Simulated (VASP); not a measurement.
These are AM05 GGA, VASP's PBE PAW potentials (set 64) (plane waves; VASP 6.6.1) values and carry that method's errors.

A VASP calculation is set up with these files.

**INCAR**
```
LCHARG = .False.
GGA = AM   ! AM05
SIGMA = 0.1
ISIF = 2   ! forces and stress, cell fixed
LMAXMIX = 6   ! l cut-off of mixed one-centre charges
PREC = Accurate
ALGO = Normal
EDIFF = 1E-7
ENCUT = 520   ! plane-wave cut-off (eV)
SYSTEM = Pt
ISMEAR = 1   ! Methfessel-Paxton
NELM = 100
LREAL = .False.
LWAVE = .False.
LASPH = .True.   ! aspherical one-centre terms
```

**KPOINTS**
```
Automatic mesh
0
Gamma
16 16 16
0 0 0
```

### POSCAR
```
Pt
1
    0.0000000000     1.9722099290     1.9722099290
    1.9722099290     0.0000000000     1.9722099290
    1.9722099290     1.9722099290     0.0000000000
Pt
1
Direct
  0.0000000000   0.0000000000   0.0000000000
```

POTCAR, in this order: Pt (PBE.64 set). Program: vasp_std.

Output

**OUTCAR**
```
 ion  position               nearest neighbor table
   1  0.000  0.000  0.000-
  LATTYP: Found a face centered cubic cell.
 ALAT       =     3.9444198580
 Subroutine PRICEL returns:
 Original cell was already a primitive cell.
 Subroutine GETGRP returns: Found 48 space group operations
The static configuration has the point symmetry O_h .
The dynamic configuration has the point symmetry O_h .
 Subroutine INISYM returns: Found 48 space group operations
 Subroutine IBZKPT returns following result:
 Found    145 irreducible k-points:

 Following reciprocal coordinates:
            Coordinates               Weight
  0.000000  0.000000  0.000000      1.000000
  0.062500  0.000000  0.000000      8.000000
  0.125000  0.000000  0.000000      8.000000
  0.187500  0.000000  0.000000      8.000000
  0.250000  0.000000  0.000000      8.000000
  0.312500  0.000000  0.000000      8.000000
  0.375000  0.000000  0.000000      8.000000
  0.437500  0.000000  0.000000      8.000000
  0.500000  0.000000  0.000000      4.000000
  0.062500  0.062500  0.000000      6.000000
  0.125000  0.062500  0.000000     24.000000
  0.187500  0.062500  0.000000     24.000000
  0.250000  0.062500  0.000000     24.000000
  0.312500  0.062500  0.000000     24.000000
  0.375000  0.062500  0.000000     24.000000
  0.437500  0.062500  0.000000     24.000000
  0.500000  0.062500  0.000000     24.000000
 -0.437500  0.062500  0.000000     24.000000
 -0.375000  0.062500  0.000000     24.000000
 -0.312500  0.062500  0.000000     24.000000
 -0.250000  0.062500  0.000000     24.000000
 -0.187500  0.062500  0.000000     24.000000
 -0.125000  0.062500  0.000000     24.000000
 -0.062500  0.062500  0.000000     12.000000
  0.125000  0.125000  0.000000      6.000000
  0.187500  0.125000  0.000000     24.000000
  0.250000  0.125000  0.000000     24.000000
  0.312500  0.125000  0.000000     24.000000
  0.375000  0.125000  0.000000     24.000000
  0.437500  0.125000  0.000000     24.000000
  0.500000  0.125000  0.000000     24.000000
 -0.437500  0.125000  0.000000     24.000000
 -0.375000  0.125000  0.000000     24.000000
 -0.312500  0.125000  0.000000     24.000000
 -0.250000  0.125000  0.000000     24.000000
 -0.187500  0.125000  0.000000     24.000000
 -0.125000  0.125000  0.000000     12.000000
  0.187500  0.187500  0.000000      6.000000
  0.250000  0.187500  0.000000     24.000000
  0.312500  0.187500  0.000000     24.000000
   k-points           NKPTS =    145   k-points in BZ     NKDIM =    145   number of bands    NBANDS=      9
   number of dos      NEDOS =    301   number of ions     NIONS =      1
   total plane-waves  NPLWV =  13824
   dimension x,y,z NGX =    24 NGY =   24 NGZ =   24
   dimension x,y,z NGXF=    48 NGYF=   48 NGZF=   48
   ions per type =               1
   PREC   = accura    normal or accurate (medium, high low for compatibility)
   ISTART =      0    job   : 0-new  1-cont  2-samecut
   ICHARG =      2    charge: 1-file 2-atom 10-const
   ISPIN  =      1    spin polarized calculation?
   LNONCOLLINEAR =      F non collinear calculations
   LSORBIT =      F    spin-orbit coupling
   INIWAV =      1    electr: 0-lowe 1-rand  2-diag
   ENCUT  =  520.0 eV  38.22 Ry    6.18 a.u.   5.19  5.19  5.19*2*pi/ulx,y,z
   NELM   =    100;   NELMIN=  2; NELMDL= -5     # of ELM steps
   EDIFF  = 0.1E-06   stopping-criterion for ELM
   LREAL  =      F    real-space projection
   NLSPLINE    = F    spline interpolate recip. space projectors
   LMAXMIX     =    6 max onsite mixed and CHGCAR
   VOSKOWN=      0    Vosko Wilk Nusair interpolation
...
```

**OSZICAR**
```
       N       E                     dE             d eps       ncg     rms          rms(c)
DAV:   1     0.357225045410E+02    0.35723E+02   -0.55419E+03  2714   0.103E+03
DAV:   2    -0.666300439493E+01   -0.42386E+02   -0.40528E+02  2759   0.184E+02
DAV:   3    -0.708029504338E+01   -0.41729E+00   -0.40315E+00  3109   0.186E+01
DAV:   4    -0.708159280578E+01   -0.12978E-02   -0.12977E-02  3026   0.109E+00
DAV:   5    -0.708160132358E+01   -0.85178E-05   -0.85181E-05  2928   0.815E-02    0.125E+01
DAV:   6    -0.669492476115E+01    0.38668E+00   -0.10405E+00  2669   0.922E+00    0.650E+00
DAV:   7    -0.665228890617E+01    0.42636E-01   -0.16921E-01  2802   0.358E+00    0.254E+00
DAV:   8    -0.664831177158E+01    0.39771E-02   -0.56636E-03  2817   0.770E-01    0.549E-01
DAV:   9    -0.664812721272E+01    0.18456E-03   -0.14227E-04  2775   0.127E-01    0.223E-02
DAV:  10    -0.664813142113E+01   -0.42084E-05   -0.25106E-06  2951   0.124E-02    0.171E-03
DAV:  11    -0.664813158042E+01   -0.15929E-06   -0.80288E-08  2396   0.285E-03    0.150E-03
DAV:  12    -0.664813158626E+01   -0.58444E-08   -0.38456E-09  1375   0.675E-04
   1 F= -.66481316E+01 E0= -.66478382E+01  d E =-.880046E-03
```

File OUTCAR:
```
------------------------ aborting loop because EDIFF is reached ----------------------------------------
  FORCE on cell =-STRESS in cart. coord.  units (eV):
  Direction    XX          YY          ZZ          XY          YZ          ZX
  --------------------------------------------------------------------------------------
  Total       -0.7626435     -0.7626435     -0.7626435     -0.0000000     -0.0000000     -0.0000000
  in kB      -79.6421036    -79.6421036    -79.6421036     -0.0000000     -0.0000000     -0.0000000
  external PRESSURE =     -79.6421036 kB  Pullay stress =       0.0000000 kB
  volume of cell :       15.34
      direct lattice vectors                 reciprocal lattice vectors
     0.000000000  1.972209929  1.972209929    -0.253522707  0.253522707  0.253522707
     1.972209929  0.000000000  1.972209929     0.253522707 -0.253522707  0.253522707
     1.972209929  1.972209929  0.000000000     0.253522707  0.253522707 -0.253522707
 POSITION                                       TOTAL-FORCE (eV/Angst)
 -----------------------------------------------------------------------------------
      0.00000      0.00000      0.00000        -0.000000     -0.000000     -0.000000
 -----------------------------------------------------------------------------------
    total drift:                               -0.000000     -0.000000     -0.000000
  FREE ENERGIE OF THE ION-ELECTRON SYSTEM (eV)
  ---------------------------------------------------
  free  energy   TOTEN  =        -6.6481315863 eV

  energy  without entropy=       -6.6472515398  energy(sigma->0) =       -6.64783824
```
(Selected blocks of OUTCAR.)

The compound is Pt in the fcc structure. This cell is one point of a volume scan, at 1.03 of the reference volume.
